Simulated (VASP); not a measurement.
An input for the unnamed code (written as the equivalent of a VASP run, and not itself run):

Unnamed-code input:
```yaml
crystal:
  lattice:
    - [0.0000000, 5.7698880, 5.7698880]
    - [5.7698880, 0.0000000, 5.7698880]
    - [5.7698880, 5.7698880, 0.0000000]
  atoms:
    - { symbol: Cs, position: [0.2500000, 0.2500000, 0.2500000] }
    - { symbol: Cs, position: [0.7500000, 0.7500000, 0.7500000] }
    - { symbol: Sn, position: [0.0000000, 0.0000000, 1.0000000] }
    - { symbol: I, position: [0.2488892, 0.7511108, 0.7511108] }
    - { symbol: I, position: [0.7511108, 0.2488892, 0.2488892] }
    - { symbol: I, position: [0.7511108, 0.2488892, 0.7511108] }
    - { symbol: I, position: [0.2488892, 0.7511108, 0.2488892] }
    - { symbol: I, position: [0.7511108, 0.7511108, 0.2488892] }
    - { symbol: I, position: [0.2488892, 0.2488892, 0.7511108] }
kpoints:
  mp_grid: { grid: [4, 4, 4] }
hamiltonian:
  xc: r2scan
  pseudopotentials: { kind: paw }
scf:
  occupations: { method: methfessel_paxton, width: 0.1 }
  max_iter: 100
relax:
  max_steps: 60
  f_tol: 0.02
  cell: {}
output: { forces: true, stress: true, eigenvalues: true }
```

Question: Write the VASP files for the same calculation (r2SCAN).

Answer: Several could match; the one computed here: 
File POSCAR:
```
Cs2SnI6
1.0
  0.0000000000   5.7698879843   5.7698879843
  5.7698879843   0.0000000000   5.7698879843
  5.7698879843   5.7698879843   0.0000000000
Cs Sn I
2 1 6
Cart
  2.8849439922   2.8849439922   2.8849439922
  8.6548319765   8.6548319765   8.6548319765
  5.7698879843   5.7698879843   0.0000000000
  8.6676502454   5.7698879843   5.7698879843
  2.8721257232   5.7698879843   5.7698879843
  5.7698879843   8.6676502454   5.7698879843
  5.7698879843   2.8721257232   5.7698879843
  5.7698879843   5.7698879843   8.6676502454
  5.7698879843   5.7698879843   2.8721257232
```

**INCAR**
```
! general
SYSTEM  = Cs2SnI6
PREC    = Accurate
ENCUT   = 400   ! plane-wave cut-off (eV)
LREAL   = F   ! projection in real space or not
LASPH   = T

! electronic loop
EDIFF   = 1E-6
NELM    = 100
ALGO    = Normal
LMAXMIX = 4
LMIXTAU = T

! smearing
ISMEAR  = 1   ! Methfessel-Paxton
SIGMA   = 0.1

! functional
METAGGA = R2SCAN

! ions
IBRION  = 2
NSW     = 60
ISIF    = 3   ! ions, shape and volume
EDIFFG  = -0.02   ! ionic stop

! output
LWAVE   = F
LCHARG  = F
```

KPOINTS:
```
Regular mesh
0
gamma
4 4 4
0 0 0
```

POTCAR, in this order: Cs_sv Sn_d I (PBE.64 set). Program: vasp_std.

Limits of the translation: each code has its own PAW files, so the cut-off isn't converted (ENCUT is set for VASP's; basis.ecutwfc is left out, and the unnamed code then takes the one that its files recommend); the unnamed code stops its SCF on the density residual and VASP on the energy change (EDIFF).

The structure comes from a computed database's Cs2SnI6 entry (Fm-3m); how it stands against other phases isn't given here. This run relaxes it. Symmetry was kept, so distortions that lower it aren't found. The start is the result of an earlier pass.
